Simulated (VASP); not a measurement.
OSZICAR of a VASP run on Er (hcp):

### OSZICAR
```
       N       E                     dE             d eps       ncg     rms          rms(c)
DAV:   1     0.455781988412E+02    0.45578E+02   -0.84209E+03  7503   0.129E+03
DAV:   2    -0.639796326954E+01   -0.51976E+02   -0.50526E+02  7521   0.522E+02
DAV:   3    -0.886575367852E+01   -0.24678E+01   -0.23054E+01  8149   0.588E+01
DAV:   4    -0.897931686954E+01   -0.11356E+00   -0.10545E+00  8173   0.103E+01
DAV:   5    -0.898375955603E+01   -0.44427E-02   -0.44485E-02  7850   0.198E+00    0.240E+01
DAV:   6    -0.897552588996E+01    0.82337E-02   -0.33261E-02  7553   0.343E+00    0.143E+01
DAV:   7    -0.898317940220E+01   -0.76535E-02   -0.58823E-02  7288   0.453E+00    0.365E-01
DAV:   8    -0.898295474629E+01    0.22466E-03   -0.39648E-03  7350   0.951E-01    0.858E-02
DAV:   9    -0.898296637886E+01   -0.11633E-04   -0.20281E-04  7806   0.192E-01    0.333E-02
DAV:  10    -0.898295988950E+01    0.64894E-05   -0.28614E-05  7643   0.694E-02    0.457E-02
DAV:  11    -0.898296085994E+01   -0.97044E-06   -0.25431E-06  7511   0.202E-02    0.457E-03
DAV:  12    -0.898296115749E+01   -0.29755E-06   -0.14629E-07  4556   0.714E-03    0.182E-03
DAV:  13    -0.898296110833E+01    0.49155E-07   -0.53348E-08  4046   0.117E-02
   1 F= -.89829611E+01 E0= -.89833295E+01  d E =-.898296E+01
       N       E                     dE             d eps       ncg     rms          rms(c)
DAV:   1    -0.898295831710E+01    0.28404E-05   -0.14161E-02  6824   0.443E+00    0.287E-02
DAV:   2    -0.898308651728E+01   -0.12820E-03   -0.13063E-03  7353   0.335E-01    0.113E-02
DAV:   3    -0.898308805194E+01   -0.15347E-05   -0.25019E-05  6994   0.103E-01    0.934E-03
DAV:   4    -0.898308773736E+01    0.31457E-06   -0.20022E-06  7974   0.415E-02    0.479E-03
DAV:   5    -0.898308770918E+01    0.28185E-07   -0.20645E-07  4345   0.212E-02
   2 F= -.89830877E+01 E0= -.89834558E+01  d E =-.126601E-03
       N       E                     dE             d eps       ncg     rms          rms(c)
DAV:   1    -0.898220178603E+01    0.88595E-03   -0.12747E-01  6694   0.133E+01    0.861E-02
DAV:   2    -0.898335190233E+01   -0.11501E-02   -0.11724E-02  7286   0.101E+00    0.334E-02
DAV:   3    -0.898336664713E+01   -0.14745E-04   -0.23190E-04  6924   0.305E-01    0.278E-02
DAV:   4    -0.898336412821E+01    0.25189E-05   -0.18261E-05  8123   0.123E-01    0.143E-02
DAV:   5    -0.898336418941E+01   -0.61197E-07   -0.39174E-06  7693   0.647E-02    0.137E-03
DAV:   6    -0.898336415003E+01    0.39380E-07   -0.21971E-07  4762   0.140E-02
   3 F= -.89833642E+01 E0= -.89837366E+01  d E =-.403042E-03
       N       E                     dE             d eps       ncg     rms          rms(c)
DAV:   1    -0.897878791290E+01    0.45763E-02   -0.51012E-01  6659   0.266E+01    0.172E-01
DAV:   2    -0.898338478328E+01   -0.45969E-02   -0.46834E-02  7196   0.200E+00    0.653E-02
DAV:   3    -0.898344624737E+01   -0.61464E-04   -0.95502E-04  6914   0.614E-01    0.550E-02
DAV:   4    -0.898343623499E+01    0.10012E-04   -0.74347E-05  8186   0.244E-01    0.291E-02
DAV:   5    -0.898343630361E+01   -0.68622E-07   -0.17050E-05  7781   0.138E-01    0.286E-03
DAV:   6    -0.898343614968E+01    0.15393E-06   -0.13406E-06  7365   0.290E-02    0.239E-03
DAV:   7    -0.898343612507E+01    0.24612E-07   -0.35513E-08  3876   0.809E-03
   4 F= -.89834361E+01 E0= -.89838349E+01  d E =-.475017E-03
       N       E                     dE             d eps       ncg     rms          rms(c)
DAV:   1    -0.898271470344E+01    0.72145E-03   -0.84587E-02  6651   0.108E+01    0.702E-02
DAV:   2    -0.898347755035E+01   -0.76285E-03   -0.77758E-03  7182   0.818E-01    0.263E-02
DAV:   3    -0.898348763953E+01   -0.10089E-04   -0.15774E-04  6932   0.255E-01    0.221E-02
DAV:   4    -0.898348602306E+01    0.16165E-05   -0.11580E-05  8106   0.974E-02    0.119E-02
DAV:   5    -0.898348605319E+01   -0.30130E-07   -0.29504E-06  7776   0.578E-02    0.122E-03
DAV:   6    -0.898348600541E+01    0.47776E-07   -0.13951E-07  4130   0.123E-02
   5 F= -.89834860E+01 E0= -.89838718E+01  d E =-.524897E-03
```

**Question.** Which electronic solver shows in the log?

**Answer.** It is blocked Davidson (ALGO = Normal, or the opening steps of other solvers). The INCAR had ALGO = Normal.

**Question.** Can the final energy be trusted as converged?

**Answer.** Self-consistency was reached. It stopped with EDIFF = 1E-7, NELM = 100, NSW = 30 and EDIFFG = -0.01 after 5 ionic steps (PBE GGA, plane waves, VASP's PBE PAW potentials (set 64)). The 4f electrons are frozen in the core of the lanthanide potential, so the 4f levels and their magnetism are missing.

The compound is Er in the hcp structure. This cell was stretched by 3% along one in-plane axis on purpose and held fixed while the atoms relaxed. Symmetry was kept, so distortions that lower it aren't found.
